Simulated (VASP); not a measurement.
Write the native input for VASP 6.6.1 that does the following.

```
Task                   : single point
Functional             : r2SCAN
Potentials or basis    : VASP PAW PBE potentials, release 64 (Ca_sv, Sr_sv, O, Co)
Cutoff                 : 520 eV
k mesh                 : 4 × 4 × 4
Occupations            : gaussian, width 0.0503 eV
Spin                   : no spin polarisation
Dipole correction      : no
Further INCAR settings : ALGO = Normal; EDIFF = 1e-06; NBANDS = 48
```

Crystal: Sr2CaCoO6.

```
Ca Sr O Co
1.0
     0.00000    3.99220    3.99220
     3.99220    0.00000    3.99220
     3.99220    3.99220    0.00000
Ca Sr O Co
1 2 6 1
Direct
  0.00000 0.00000 0.00000
  0.25000 0.25000 0.25000
  0.75000 0.75000 0.75000
  0.75000 0.25000 0.25000
  0.25000 0.75000 0.25000
  0.25000 0.75000 0.75000
  0.75000 0.25000 0.75000
  0.25000 0.25000 0.75000
  0.75000 0.75000 0.25000
  0.50000 0.50000 0.50000
```

The cell was built by a generator and needn't be a form met in nature.

One way to write it, as run:

POSCAR

```
Sr2CaCoO6
1.0
    0.0000000000      3.9921990000      3.9921990000
    3.9921990000      0.0000000000      3.9921990000
    3.9921990000      3.9921990000      0.0000000000
Ca Sr O Co
1 2 6 1
Direct
    0.0000000000      0.0000000000      0.0000000000
    0.2500000000      0.2500000000      0.2500000000
    0.7500000000      0.7500000000      0.7500000000
    0.7500000000      0.2500000000      0.2500000000
    0.2500000000      0.7500000000      0.2500000000
    0.2500000000      0.7500000000      0.7500000000
    0.7500000000      0.2500000000      0.7500000000
    0.2500000000      0.2500000000      0.7500000000
    0.7500000000      0.7500000000      0.2500000000
    0.5000000000      0.5000000000      0.5000000000
```

INCAR.step1

```
PREC     = Accurate       # precision mode
ENCUT    = 520            # plane-wave cutoff, eV
ISMEAR   = 0              # smearing method
SIGMA    = 0.0503         # smearing width, eV
LREAL    = False          # projectors in reciprocal space
LASPH    = True           # aspherical terms in the spheres
NELM     = 80             # most SCF steps
NBANDS   = 48             # bands
GGA      = PE             # functional
ALGO     = Normal         # electronic algorithm
EDIFF    = 1E-4           # SCF threshold, eV
LWAVE    = True           # write WAVECAR
LCHARG   = False          # write CHGCAR
```

INCAR.step2

```
PREC     = Accurate       # precision mode
ENCUT    = 520            # plane-wave cutoff, eV
EDIFF    = 1E-6           # SCF threshold, eV
ISMEAR   = 0              # smearing method
SIGMA    = 0.0503         # smearing width, eV
LREAL    = False          # projectors in reciprocal space
LASPH    = True           # aspherical terms in the spheres
NELM     = 80             # most SCF steps
ALGO     = Normal         # electronic algorithm
ISIF     = 2              # what is computed and relaxed
LWAVE    = False          # write WAVECAR
LCHARG   = False          # write CHGCAR
METAGGA  = R2SCAN         # meta-GGA
LMIXTAU  = True         
NBANDS   = 48             # bands
ISTART   = 1
```

KPOINTS

```
Automatic mesh
0
Gamma
  4 4 4
```

Potentials or basis: VASP PAW PBE potentials, release 64 (Ca_sv, Sr_sv, O, Co).

The run is started by

```console
$ cat potpaw_PBE.64/Ca_sv/POTCAR potpaw_PBE.64/Sr_sv/POTCAR potpaw_PBE.64/O/POTCAR potpaw_PBE.64/Co/POTCAR > POTCAR
$ cp INCAR.step1 INCAR
$ mpirun -np 1 vasp_std > vasp.out
$ cp INCAR.step2 INCAR
$ mpirun -np 1 vasp_std > vasp.out
```

Results of the run:

The pressure is 3.1 GPa. The band gap on the k mesh is none (metal or under the smearing width).

Caveat: the PAW data sets were made with another functional, which shifts forces and pressure a little; an odd number of electrons without spin polarisation forces a metal; a magnetic or distorted state may lie lower; the run has no spin polarisation; semilocal functionals often make such compounds metallic where correlation or magnetic order opens a gap, which also shifts bond lengths.

Wall time 3.3 min on 1 thread of Intel(R) Xeon(R) Platinum 8559C (Emerald Rapids), with other jobs on the host, peak memory 0.31 GiB.
